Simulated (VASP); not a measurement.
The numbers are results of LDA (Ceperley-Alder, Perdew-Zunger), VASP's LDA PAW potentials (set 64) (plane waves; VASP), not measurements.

VASP ran on this input.

KPOINTS:
```
K-points
0
gamma
  9 9 9
0 0 0
```

**POSCAR**
```
Cu3Au
7.3565250
  0.4999999696   0.0000000000   0.0000000000
  0.0000000000   0.4999999696   0.0000000000
  0.0000000000   0.0000000000   0.4999999696
Cu Au
3 1
direct
  0.0000000000   0.5000000000   0.5000000000
  0.5000000000   0.0000000000   0.5000000000
  0.5000000000   0.5000000000   0.0000000000
  0.0000000000   0.0000000000   0.0000000000
```

### INCAR
```
ALGO = Normal
EDIFF = 1E-7
ENCUT = 520
ISIF = 2
ISMEAR = -5
LASPH = .True.
LCHARG = .True.
LEFG = .True.
LMAXMIX = 6
LORBIT = 11
LREAL = .False.
LWAVE = .False.
NEDOS = 601
NELM = 100
PREC = Accurate
SYSTEM = Cu3Au
```

POTCAR, in this order: Cu Au (LDA.64 set). Program: vasp_std.

Output

**OUTCAR**
```
 ion  position               nearest neighbor table
   1  0.000  0.500  0.500-   2 2.60   3 2.60   4 2.60   3 2.60   4 2.60   2 2.60   4 2.60   4 2.60
                             2 2.60   3 2.60   3 2.60   2 2.60
   2  0.500  0.000  0.500-   1 2.60   3 2.60   4 2.60   3 2.60   4 2.60   1 2.60   3 2.60   3 2.60
                             1 2.60   4 2.60   4 2.60   1 2.60
   3  0.500  0.500  0.000-   1 2.60   2 2.60   4 2.60   1 2.60   2 2.60   2 2.60   4 2.60   2 2.60
                             1 2.60   4 2.60   1 2.60   4 2.60
   4  0.000  0.000  0.000-   1 2.60   2 2.60   3 2.60   1 2.60   2 2.60   1 2.60   3 2.60   1 2.60
                             2 2.60   3 2.60   2 2.60   3 2.60
  LATTYP: Found a simple cubic cell.
 ALAT       =     3.6782622762
 Subroutine PRICEL returns:
 Original cell was already a primitive cell.
 Subroutine GETGRP returns: Found 48 space group operations
The static configuration has the point symmetry O_h .
The dynamic configuration has the point symmetry O_h .
 Subroutine INISYM returns: Found 48 space group operations
 Subroutine IBZKPT returns following result:
 Found     35 irreducible k-points:

 Following reciprocal coordinates:
            Coordinates               Weight
  0.000000  0.000000  0.000000      1.000000
  0.111111  0.000000  0.000000      6.000000
  0.222222  0.000000  0.000000      6.000000
  0.333333  0.000000  0.000000      6.000000
  0.444444  0.000000  0.000000      6.000000
  0.111111  0.111111  0.000000     12.000000
  0.222222  0.111111  0.000000     24.000000
  0.333333  0.111111  0.000000     24.000000
  0.444444  0.111111  0.000000     24.000000
  0.222222  0.222222  0.000000     12.000000
  0.333333  0.222222  0.000000     24.000000
  0.444444  0.222222  0.000000     24.000000
  0.333333  0.333333  0.000000     12.000000
  0.444444  0.333333  0.000000     24.000000
  0.444444  0.444444  0.000000     12.000000
  0.111111  0.111111  0.111111      8.000000
  0.222222  0.111111  0.111111     24.000000
  0.333333  0.111111  0.111111     24.000000
...
```

**OSZICAR**
```
       N       E                     dE             d eps       ncg     rms          rms(c)
DAV:   1     0.356084315451E+03    0.35608E+03   -0.20695E+04  1916   0.282E+03
DAV:   2     0.129318902469E+02   -0.34315E+03   -0.33445E+03  1826   0.452E+02
DAV:   3    -0.207485986311E+02   -0.33680E+02   -0.32534E+02  2302   0.184E+02
DAV:   4    -0.217625829113E+02   -0.10140E+01   -0.10089E+01  2594   0.356E+01
DAV:   5    -0.217727898064E+02   -0.10207E-01   -0.10191E-01  2734   0.315E+00    0.173E+01
DAV:   6    -0.198973971585E+02    0.18754E+01   -0.28291E+01  2056   0.125E+02    0.737E+00
DAV:   7    -0.188158012758E+02    0.10816E+01   -0.73011E+00  2212   0.913E+01    0.544E+00
DAV:   8    -0.187857610649E+02    0.30040E-01   -0.47811E-01  2698   0.969E+00    0.348E+00
DAV:   9    -0.187810286855E+02    0.47324E-02   -0.34664E-01  2810   0.149E+01    0.214E+00
DAV:  10    -0.187508435713E+02    0.30185E-01   -0.15902E-01  2924   0.112E+01    0.157E-01
DAV:  11    -0.187518598259E+02   -0.10163E-02   -0.13894E-02  2546   0.131E+00    0.211E-01
DAV:  12    -0.187515964183E+02    0.26341E-03   -0.36463E-04  2782   0.255E-01    0.681E-02
DAV:  13    -0.187515087073E+02    0.87711E-04   -0.15259E-04  2692   0.129E-01    0.171E-02
DAV:  14    -0.187515009055E+02    0.78018E-05   -0.97839E-06  2512   0.364E-02    0.461E-03
DAV:  15    -0.187515006971E+02    0.20844E-06   -0.43644E-07  1512   0.797E-03    0.186E-03
DAV:  16    -0.187515029109E+02   -0.22139E-05   -0.50842E-08  1020   0.781E-03    0.488E-04
DAV:  17    -0.187515041382E+02   -0.12273E-05   -0.11010E-07  1050   0.411E-03    0.398E-04
DAV:  18    -0.187515039434E+02    0.19483E-06   -0.42952E-08  1006   0.369E-03    0.420E-04
DAV:  19    -0.187515038757E+02    0.67704E-07   -0.91634E-09  1000   0.115E-03
   1 F= -.18751504E+02 E0= -.18751504E+02  d E =0.000000E+00
```

**OUTCAR**
```
------------------------ aborting loop because EDIFF is reached ----------------------------------------
  FORCE on cell =-STRESS in cart. coord.  units (eV):
  Direction    XX          YY          ZZ          XY          YZ          ZX
  --------------------------------------------------------------------------------------
  Total       -0.1471743     -0.1471743     -0.1471743     -0.0000000      0.0000000     -0.0000000
  in kB       -4.7382135     -4.7382135     -4.7382135     -0.0000000      0.0000000     -0.0000000
  external PRESSURE =      -4.7382135 kB  Pullay stress =       0.0000000 kB
  volume of cell :       49.77
      direct lattice vectors                 reciprocal lattice vectors
     3.678262276  0.000000000  0.000000000     0.271867508  0.000000000  0.000000000
     0.000000000  3.678262276  0.000000000     0.000000000  0.271867508  0.000000000
     0.000000000  0.000000000  3.678262276     0.000000000  0.000000000  0.271867508
  FREE ENERGIE OF THE ION-ELECTRON SYSTEM (eV)
  ---------------------------------------------------
  free  energy   TOTEN  =       -18.7515038757 eV

  energy  without entropy=      -18.7515038757  energy(sigma->0) =      -18.75150388

 total charge

# of ion       s       p       d       tot
------------------------------------------
    1        0.438   0.391   9.211  10.040
    2        0.438   0.391   9.211  10.040
    3        0.438   0.391   9.211  10.040
    4        0.667   0.531   8.666   9.863
--------------------------------------------------
tot          1.982   1.703  36.300  39.985

 Electric field gradients after diagonalization (V/A^2)
 (convention: |V_zz| > |V_xx| > |V_yy|)
----------------------------------------------------------------------
 ion       V_xx      V_yy      V_zz     asymmetry (V_yy - V_xx)/ V_zz
----------------------------------------------------------------------
   1     -11.541   -11.541    23.083       0.000
   2     -11.541   -11.541    23.083       0.000
   3     -11.541   -11.541    23.083       0.000
   4       0.000     0.000    -0.000       0.215
```
(Selected blocks of OUTCAR.)

For a metal the tetrahedron method with Blöchl corrections gives inexact stress and forces.

The compound is Cu3Au in the L1_2 structure. It was relaxed first, which changed the volume by -6 %.
